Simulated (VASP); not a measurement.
Calculation: vdW-DF-cx, VASP's PBE PAW potentials (set 64) (plane waves; VASP 6.6.1).

VASP ran on this input.

**KPOINTS**
```
K-points
0
gamma
 16 16 16
0 0 0
```

### INCAR
```
AGGAC=0.0
ALGO=Normal
EDIFF=1E-7
ENCUT=520
GGA=CX
ISIF=2
ISMEAR=-5
LASPH=.TRUE.
LCHARG=.TRUE.
LMAXMIX=4
LORBIT=11
LREAL=.FALSE.
LUSE_VDW=.TRUE.
LWAVE=.FALSE.
NEDOS=601
NELM=100
PREC=Accurate
SYSTEM=NbN
```

POSCAR:
```
NbN
1
    0.0000000000     2.1944898244     2.1944898244
    2.1944898244     0.0000000000     2.1944898244
    2.1944898244     2.1944898244     0.0000000000
Nb N
1 1
Direct
  0.0000000000   0.0000000000   0.0000000000
  0.5000000000   0.5000000000   0.5000000000
```

POTCAR, in this order: Nb_sv N (PBE.64 set). Program: vasp_std.

Estimate the energy per atom (σ→0), band gap (on the k-mesh).

| Quantity | Value |
|---|---|
| energy per atom (σ→0) | -8.564 eV/atom |
| band gap (on the k-mesh) | none (metal, semimetal or under 0.01 eV) |

OSZICAR:
```
...
DAV:   9    -0.171284842839E+02    0.33915E-02   -0.33548E-02  5201   0.186E+00    0.438E-01
DAV:  10    -0.171285505204E+02   -0.66236E-04   -0.21741E-03  5323   0.590E-01    0.148E-01
DAV:  11    -0.171284713259E+02    0.79195E-04   -0.61296E-04  4850   0.243E-01    0.367E-02
DAV:  12    -0.171284689400E+02    0.23859E-05   -0.35258E-05  5203   0.724E-02    0.773E-03
DAV:  13    -0.171284692790E+02   -0.33900E-06   -0.23752E-06  6215   0.201E-02    0.766E-03
DAV:  14    -0.171284696323E+02   -0.35334E-06   -0.30614E-07  4090   0.767E-03    0.223E-03
DAV:  15    -0.171284695404E+02    0.91978E-07   -0.39757E-08  2465   0.337E-03
   1 F= -.17128470E+02 E0= -.17128470E+02  d E =0.000000E+00
```

The compound is NbN in the rock salt structure, the cubic δ form, which competes with hexagonal ones. It was relaxed first. VASP warned that the highest band is occupied, so more bands are needed.
